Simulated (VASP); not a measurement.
Computed with PBEsol GGA, VASP's PBE PAW potentials (set 64) (plane waves; VASP 6.6.1).

VASP ran on this input.

### POSCAR
```
TbTe
1
    0.0000000000     3.0138289514     3.0138289514
    3.0442716681     0.0000000000     3.0138289514
    3.0442716681     3.0138289514     0.0000000000
Tb Te
1 1
Direct
  0.0000000000   0.0000000000   0.0000000000
  0.5000000000   0.5000000000   0.5000000000
```

### INCAR
```
ALGO = Normal
EDIFF = 1E-7
ENCUT = 480
GGA = PS
ISIF = 2
ISMEAR = 1
LASPH = T
LCHARG = F
LMAXMIX = 6
LREAL = F
LWAVE = F
NELM = 100
PREC = Accurate
SIGMA = 0.1
SYSTEM = TbTe
```

### KPOINTS
```
Automatic mesh
0
Gamma
 10 10 10
```

POTCAR, in this order: Tb_3 Te (PBE.64 set). Program: vasp_std.

What will the output report for the number of irreducible k-points (NKPTS), number of bands (NBANDS), largest plane-wave count, number of space-group operations, FFT grid (NGX, NGY, NGZ)?

The number of irreducible k-points (NKPTS) is 102 and the number of bands (NBANDS) comes out as 11. The largest plane-wave count is 1355 and the number of space-group operations is 16. The FFT grid (NGX, NGY, NGZ) is 30 × 32 × 32.

The structure comes from a computed database's TbTe entry (Fm-3m); how it stands against other phases isn't given here. This cell was strained or had an atom moved on purpose. The electron count is odd and the run is not spin-polarised, which forces a metal. The 4f electrons are frozen in the core of the lanthanide potential, so 4f levels, which can set the real gap, and their magnetism are missing.
